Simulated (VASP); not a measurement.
# TeAs (Fm-3m) in VASP: further runs, part 2 of 2

VASP 6.6.1. Earlier steps stand in the parts before.

### Step 5. Relaxation of cell and atoms, PBEsol

This run uses another cell than the first one, of 29.84 Å³/atom, 1.185 times its volume.

Input file INCAR:

```
ALGO = Normal ; EDIFF = 1E-7
EDIFFG = -0.01 ; ENCUT = 500
GGA = PS ; GGA_COMPAT = F
IBRION = 2 ; ISIF = 3
ISMEAR = -1 ; LASPH = T
LCHARG = F ; LREAL = F
LWAVE = F ; NELM = 120
NELMIN = 4 ; NSW = 60
PREC = Accurate ; SIGMA = 0.1
```

Input file KPOINTS:

```
k-points
0
Gamma
  5 5 5
```

Input file POSCAR:

```
TeAs
1.0
    0.0000000000      3.1016750000      3.1016750000
    3.1016750000      0.0000000000      3.1016750000
    3.1016750000      3.1016750000      0.0000000000
Te As
1 1
Direct
    0.0000000000      0.0000000000      0.0000000000
    0.5000000000      0.5000000000      0.5000000000
```

Potentials or basis: VASP PAW PBE potentials, release 64 (Te, As).

Started as:

```
$ cat potpaw_PBE.64/Te/POTCAR potpaw_PBE.64/As/POTCAR > POTCAR
$ mpirun -np 1 vasp_std > vasp.out
```

OUTCAR:

```text
EDIFF = 1E-7
   EDIFFG = -0.01
   ENCUT = 500
   GGA = PS
   IBRION = 2
   ISIF = 3
   ISMEAR = -1
   LASPH = T
   LREAL = F
   NELM = 120
   NELMIN = 4
   NSW = 60
   PREC = Accurate

 ion  position               nearest neighbor table
   1  0.000  0.000  0.000-   2 3.10   2 3.10   2 3.10   2 3.10   2 3.10   2 3.10
   2  0.500  0.500  0.500-   1 3.10   1 3.10   1 3.10   1 3.10   1 3.10   1 3.10

  LATTYP: Found a face centered cubic cell.
 ALAT       =     6.2033500000

  Lattice vectors:

 A1 = (   0.0000000000,   3.1016750000,   3.1016750000)
 A2 = (   3.1016750000,   0.0000000000,   3.1016750000)
 A3 = (   3.1016750000,   3.1016750000,   0.0000000000)

Analysis of symmetry for initial positions (statically):
=====================================================================
 Subroutine PRICEL returns:
[... 166 lines left out ...]
  band No.  band energies     occupation
      1      -8.4965      2.00000
      2      -2.8806      2.00000
      3       2.5035      2.00000
      4       2.5035      2.00000
      5       2.5035      2.00000
      6       6.7471      0.00000
      7       6.7471      0.00000
      8       6.7471      0.00000
      9       9.9440      0.00000
[... 177 lines left out ...]
--------------------------------------- Ionic step        3  -------------------------------------------

 number of electron      10.9999999 magnetization

 Free energy of the ion-electron system (eV)
  ---------------------------------------------------
  ext. energy  EPLUGINS =         0.00000000
  ---------------------------------------------------
  free energy    TOTEN  =        -8.50453168 eV

  energy without entropy =       -8.45853606  energy(sigma->0) =       -8.48153387

 E-fermi :   6.7656     XC(G=0): -10.0749

 val. band max:        6.4838900981   @ k =   0.4000   0.0000   0.0000
 cond. band min:       6.7758210045   @ k =  -0.4000   0.4000   0.2000
 fundamental gap:      0.2919309064
 Fermi energy:         6.7655554975

 k-point     1 :       0.0000    0.0000    0.0000
  band No.  band energies     occupation
      1      -7.7953      2.00000
      2      -0.1457      2.00000
      3       4.0560      2.00000
      4       4.0560      2.00000
      5       4.0560      2.00000
      6       9.1175      0.00000
      7       9.1175      0.00000
      8       9.1175      0.00000
      9      11.5517      0.00000
[... 135 lines left out ...]
  FREE ENERGIE OF THE ION-ELECTRON SYSTEM (eV)
  ---------------------------------------------------
  free  energy   TOTEN  =        -8.5045316807 eV

  energy  without entropy=       -8.4585360584  energy(sigma->0) =       -8.48153387

 reached required accuracy - stopping structural energy minimisation
```

OSZICAR:

```text
N       E                     dE             d eps       ncg     rms          rms(c)
DAV:   1     0.299020916162E+02    0.29902E+02   -0.37561E+03   180   0.867E+02
DAV:   2    -0.674856324465E+01   -0.36651E+02   -0.35360E+02   296   0.124E+02
DAV:   3    -0.821812518296E+01   -0.14696E+01   -0.13946E+01   197   0.263E+01
[... 27 lines left out ...]
DAV:   3    -0.850631365958E+01    0.22871E-01   -0.35688E-02   181   0.112E+00    0.809E-01
DAV:   4    -0.850462172915E+01    0.16919E-02   -0.31214E-03   180   0.345E-01    0.930E-01
DAV:   5    -0.850453423839E+01    0.87491E-04   -0.13610E-04   216   0.851E-02    0.267E-01
DAV:   6    -0.850453176767E+01    0.24707E-05   -0.17453E-05   190   0.261E-02    0.812E-03
DAV:   7    -0.850453168067E+01    0.87002E-07   -0.62947E-07   203   0.746E-03
   3 F= -.85045317E+01 E0= -.84815339E+01  d E =-.280532E+00
```

Wall time 20 s (1 thread of Intel Xeon 6975P-C, shared host); peak memory 0.18 GiB.

Results:

```yaml
Free_energy: -8.5045 eV
Relaxed_volume: 25.22 Å³/atom
Relaxed_cell: a = 4.147 Å, b = 4.147 Å, c = 4.147 Å, α = 60.00°, β = 60.00°, γ = 60.00°
Space_group_after_relaxing_to_0.05_Å: Fm-3m (No. 225)
Energy_gained_by_relaxing: 140.3 meV/atom
Ionic_steps: 3
Pressure_after_relaxing: 0.0 GPa
```

Step by step:
```
step  energy change (eV)  largest force (eV/Å)  pressure (GPa)  volume (Å³)
   1              0.0000                0.0000           -8.32        59.68
   2             -0.2304                0.0000            5.39        47.27
   3             -0.2805                0.0000            0.00        50.44
```

Final structure:
```
Te As
1.0
     0.00000    2.93249    2.93249
     2.93249    0.00000    2.93249
     2.93249    2.93249    0.00000
Te As
1 1
Direct
  0.00000 0.00000 0.00000
  0.50000 0.50000 0.50000
```

Caveat: the volume moved by over 15 % at a fixed basis, so the end points are rough; the PAW data sets were made with another functional, which shifts forces and pressure a little; spin-orbit coupling is left out, which moves the levels of the heavy elements.

### Step 6. Relaxation of cell and atoms, PBEsol

This run uses another cell than the first one, of 29.84 Å³/atom, 1.185 times its volume.

INCAR, as its differences from that of step 5:

```diff
@@ -8,2 +8,2 @@
 NELMIN = 4 ; NSW = 60
-PREC = Accurate ; SIGMA = 0.1
+PREC = Accurate ; SIGMA = 0.01
```

KPOINTS is that of step 5.

POSCAR is that of step 5.

Potentials or basis: VASP PAW PBE potentials, release 64 (Te, As).

Started as:

```
$ cat potpaw_PBE.64/Te/POTCAR potpaw_PBE.64/As/POTCAR > POTCAR
$ mpirun -np 1 vasp_std > vasp.out
```

OUTCAR:

```text
EDIFF = 1E-7
   EDIFFG = -0.01
   ENCUT = 500
   GGA = PS
   IBRION = 2
   ISIF = 3
   ISMEAR = -1
   LASPH = T
   LREAL = F
   NELM = 120
   NELMIN = 4
   NSW = 60
   PREC = Accurate

 ion  position               nearest neighbor table
   1  0.000  0.000  0.000-   2 3.10   2 3.10   2 3.10   2 3.10   2 3.10   2 3.10
   2  0.500  0.500  0.500-   1 3.10   1 3.10   1 3.10   1 3.10   1 3.10   1 3.10

  LATTYP: Found a face centered cubic cell.
 ALAT       =     6.2033500000

  Lattice vectors:

 A1 = (   0.0000000000,   3.1016750000,   3.1016750000)
 A2 = (   3.1016750000,   0.0000000000,   3.1016750000)
 A3 = (   3.1016750000,   3.1016750000,   0.0000000000)

Analysis of symmetry for initial positions (statically):
=====================================================================
 Subroutine PRICEL returns:
 Original cell was already a primitive cell.

 Routine SETGRP: Setting up the symmetry group for a
 face centered cubic supercell.

 Subroutine GETGRP returns: Found 48 space group operations
 (whereof 48 operations were pure point group operations)
 out of a pool of 48 trial point group operations.

The static configuration has the point symmetry O_h .

Analysis of symmetry for dynamics (positions and initial velocities):
=====================================================================
 Subroutine PRICEL returns:
 Original cell was already a primitive cell.
[... 130 lines left out ...]

--------------------------------------- Ionic step        1  -------------------------------------------

 number of electron      11.0000000 magnetization

 Free energy of the ion-electron system (eV)
  ---------------------------------------------------
  ext. energy  EPLUGINS =         0.00000000
  ---------------------------------------------------
  free energy    TOTEN  =        -8.19631452 eV

  energy without entropy =       -8.19381855  energy(sigma->0) =       -8.19506654

 E-fermi :   4.7534     XC(G=0):  -9.3647

 val. band max:        4.6155113257   @ k =   0.2000   0.2000   0.0000
 cond. band min:       4.7594561653   @ k =  -0.4000   0.4000   0.2000
 fundamental gap:      0.1439448396
 Fermi energy:         4.7534484379

 k-point     1 :       0.0000    0.0000    0.0000
  band No.  band energies     occupation
      1      -8.4958      2.00000
      2      -2.8790      2.00000
      3       2.5041      2.00000
      4       2.5041      2.00000
      5       2.5041      2.00000
      6       6.7481      0.00000
      7       6.7481      0.00000
      8       6.7481      0.00000
      9       9.9441      0.00000
[... 249 lines left out ...]
--------------------------------------- Ionic step        5  -------------------------------------------

 number of electron      10.9999999 magnetization

 Free energy of the ion-electron system (eV)
  ---------------------------------------------------
  ext. energy  EPLUGINS =         0.00000000
  ---------------------------------------------------
  free energy    TOTEN  =        -8.47205730 eV

  energy without entropy =       -8.46934040  energy(sigma->0) =       -8.47069885

 E-fermi :   6.7900     XC(G=0): -10.0813

 val. band max:        6.7861012163   @ k =  -0.4000   0.4000   0.2000
 cond. band min:       6.8249616960   @ k =   0.2000   0.2000   0.0000
 fundamental gap:      0.0388604797
 Fermi energy:         6.7900225112

 k-point     1 :       0.0000    0.0000    0.0000
  band No.  band energies     occupation
      1      -7.7945      2.00000
      2      -0.1322      2.00000
      3       4.0630      2.00000
      4       4.0630      2.00000
      5       4.0630      2.00000
      6       9.1299      0.00000
      7       9.1299      0.00000
      8       9.1299      0.00000
      9      11.5611      0.00000
[... 135 lines left out ...]
  FREE ENERGIE OF THE ION-ELECTRON SYSTEM (eV)
  ---------------------------------------------------
  free  energy   TOTEN  =        -8.4720573030 eV

  energy  without entropy=       -8.4693403984  energy(sigma->0) =       -8.47069885

 reached required accuracy - stopping structural energy minimisation
```

OSZICAR:

```text
N       E                     dE             d eps       ncg     rms          rms(c)
DAV:   1     0.299299684589E+02    0.29930E+02   -0.37561E+03   180   0.867E+02
DAV:   2    -0.671953393311E+01   -0.36650E+02   -0.35249E+02   296   0.124E+02
DAV:   3    -0.819035531160E+01   -0.14708E+01   -0.13789E+01   197   0.262E+01
[... 43 lines left out ...]
DAV:   1    -0.847214137648E+01   -0.95934E-04   -0.21989E-03   180   0.279E-01    0.487E-02
DAV:   2    -0.847208339819E+01    0.57978E-04   -0.69782E-05   180   0.610E-02    0.252E-02
DAV:   3    -0.847205832488E+01    0.25073E-04   -0.43110E-05   180   0.385E-02    0.262E-02
DAV:   4    -0.847205724625E+01    0.10786E-05   -0.17863E-06   181   0.898E-03    0.281E-02
DAV:   5    -0.847205730299E+01   -0.56746E-07   -0.13111E-07    90   0.265E-03
   5 F= -.84720573E+01 E0= -.84706989E+01  d E =-.119222E-04
```

It took 32 s on 1 thread of Intel Xeon 6975P-C, shared host; peak memory 0.19 GiB.

What came out:

```yaml
Free_energy: -8.4721 eV
Relaxed_volume: 25.19 Å³/atom
Relaxed_cell: a = 4.146 Å, b = 4.146 Å, c = 4.146 Å, α = 60.00°, β = 60.00°, γ = 60.00°
Space_group_after_relaxing_to_0.05_Å: Fm-3m (No. 225)
Energy_gained_by_relaxing: 137.9 meV/atom
Ionic_steps: 5
Pressure_after_relaxing: -0.1 GPa
```

The path:
| step | energy change (eV) | largest force (eV/Å) | pressure (GPa) | volume (Å³) |
| --- | --- | --- | --- | --- |
| 1 | 0.0000 | 0.0000 | -8.28 | 59.68 |
| 2 | -0.2293 | 0.0000 | 5.24 | 47.33 |
| 3 | -0.2757 | 0.0000 | -0.15 | 50.45 |
| 4 | -0.2757 | 0.0000 | 0.09 | 50.28 |
| 5 | -0.2757 | 0.0000 | -0.05 | 50.38 |

Final structure:
```xyz
2
Lattice="0.0000 2.9315 2.9315 2.9315 0.0000 2.9315 2.9315 2.9315 0.0000" Properties=species:S:1:pos:R:3 pbc="T T T"
Te    0.0000    2.9315    2.9315
As    2.9315    2.9315    2.9315
```

Caveat: the volume moved by over 15 % at a fixed basis, so the end points are rough; the PAW data sets were made with another functional, which shifts forces and pressure a little; spin-orbit coupling is left out, which moves the levels of the heavy elements.

### Step 7. Relaxation of cell and atoms, PBEsol

This run uses another cell than the first one, of 29.84 Å³/atom, 1.185 times its volume.

Input file INCAR:

```
PREC     = Accurate       # precision mode
ENCUT    = 500            # plane-wave cutoff, eV
EDIFF    = 1E-7           # SCF threshold, eV
ISMEAR   = -1             # smearing method
SIGMA    = 0.1            # smearing width, eV
LREAL    = False          # projectors in reciprocal space
LASPH    = True           # aspherical terms in the spheres
NELM     = 120            # most SCF steps
ALGO     = Normal         # electronic algorithm
ISIF     = 3              # what is computed and relaxed
LWAVE    = False          # write WAVECAR
LCHARG   = False          # write CHGCAR
GGA      = PS             # functional
IBRION   = 2              # ionic algorithm
NSW      = 60             # ionic steps
EDIFFG   = -0.005         # ionic threshold
GGA_COMPAT= False        
NELMIN   = 4
```

Input file KPOINTS:

```
Automatic mesh
0
Gamma
  5 5 5
```

POSCAR is that of step 6.

Started as:

```
$ cat potpaw_PBE.64/Te/POTCAR potpaw_PBE.64/As/POTCAR > POTCAR
$ mpirun -np 1 vasp_std > vasp.out
```

Wall time 21 s (1 thread of Intel Xeon 6975P-C, shared host); peak memory 0.18 GiB.

Results (log left out):

| Item | Value |
| --- | --- |
| Free energy | -8.5045 eV |
| Relaxed volume | 25.22 Å³/atom |
| Relaxed cell | a = 4.147 Å, b = 4.147 Å, c = 4.147 Å, α = 60.00°, β = 60.00°, γ = 60.00° |
| Space group after relaxing (to 0.05 Å) | Fm-3m (No. 225) |
| Energy gained by relaxing | 140.3 meV/atom |
| Ionic steps | 3 |
| Pressure after relaxing | 0.0 GPa |

The path:
| step | energy change (eV) | largest force (eV/Å) | pressure (GPa) | volume (Å³) |
| --- | --- | --- | --- | --- |
| 1 | 0.0000 | 0.0000 | -8.32 | 59.68 |
| 2 | -0.2304 | 0.0000 | 5.39 | 47.27 |
| 3 | -0.2805 | 0.0000 | 0.00 | 50.44 |

Final structure:
```xyz
2
Lattice="0.0000 2.9325 2.9325 2.9325 0.0000 2.9325 2.9325 2.9325 0.0000" Properties=species:S:1:pos:R:3 pbc="T T T"
Te    0.0000    0.0000    0.0000
As    2.9325    2.9325    2.9325
```

Levels at points of the mesh, in eV from the Fermi level:
```csv
k point,band 3,band 4,band 5,band 6,band 7,band 8
"(0.00, 0.00, 0.00)",-2.71,-2.71,-2.71,2.35,2.35,2.35
```

Caveat: the volume moved by over 15 % at a fixed basis, so the end points are rough; the PAW data sets were made with another functional, which shifts forces and pressure a little; spin-orbit coupling is left out, which moves the levels of the heavy elements.

### Step 8. Summary

| task | cell | smearing | gap on the mesh (eV) | pressure (GPa) | relaxed volume (Å³/atom) |
| --- | --- | --- | --- | --- | --- |
| single point | a = 4.145 Å, angles 60.0°, 2 atoms | fermi-dirac 0.1 eV | none | 0.1 | - |
| single point | a = 4.143 Å, angles 60.0°, 2 atoms | fermi-dirac 0.01 eV | none | 0.1 | - |
| relaxation of cell and atoms | relaxed from a = 4.386 Å, angles 60.0°, 2 atoms | fermi-dirac 0.1 eV | none | 0.0 | 25.22 |
| relaxation of cell and atoms | relaxed from a = 4.386 Å, angles 60.0°, 2 atoms | fermi-dirac 0.01 eV | none | -0.1 | 25.19 |

Alike in all rows: level PBEsol; potentials or basis VASP PAW PBE potentials, release 64 (Te, As); no spin polarisation; k mesh 5 × 5 × 5; cutoff (eV) 500.

Caveats: some runs use coarse meshes; the PAW data sets were made with another functional, which shifts forces and pressure a little; spin-orbit coupling is left out, which moves the levels of the heavy elements; the volume moved by over 15 % at a fixed basis, so the end points are rough (some runs).

Absolute energies hang on the potentials; compare differences alone.
